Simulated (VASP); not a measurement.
## ZrB under changes of volume

One of the cells (14.762 Å³/atom); the others are scaled copies at fixed shape and fractional positions:

```
Zr B
1.0
     0.00000    2.45307    2.45307
     2.45307    0.00000    2.45307
     2.45307    2.45307    0.00000
Zr B
1 1
Direct
  0.00000 0.00000 0.00000
  0.50000 0.50000 0.50000
```

- Program: VASP 6.6.1
- Functional: PBE
- Potentials or basis: VASP PAW PBE potentials, release 64 (Zr_sv, B)
- Cutoff: 520 eV
- k mesh: 8 × 8 × 8
- Occupations: fermi-dirac, width 0.05 eV
- Spin: no spin polarisation

| volume (Å³/atom) | energy over the lowest point (meV/atom) | pressure (GPa) |
| --- | --- | --- |
| 14.171 | ? | ? |
| 14.466 | 3.17 | 3.3 |
| 14.762 | 0.00 | 0.0 |
| 15.057 | 2.75 | -3.1 |
| 15.352 | 10.87 | -5.8 |

Problem. What does the run at 14.171 Å³/atom give?

Solution. Energy over the lowest point 12.88 meV/atom; pressure 7.1 GPa.

Worked out: A Birch-Murnaghan fit of order 2 (a polynomial in V^(-2/3)) to the other rows has its minimum at 14.77 Å³/atom with B0 = V·E''(V) = 160 GPa. It gives 12.89 meV/atom at 14.171 Å³/atom, against the run's 12.88, and -dE/dV = 7.2 GPa, against 7.1.

Energies are extrapolated to zero smearing.

Run times: 5 timed runs behind this (PBE equation of state; inputs of 2 atoms) took 8.5 to 12 s of wall time each (median 11 s), on one MPI rank of Intel Xeon Platinum 8375C (Ice Lake). Launch command: `mpirun -np 1 vasp_std > vasp.out`. The hosts were shared with other jobs.
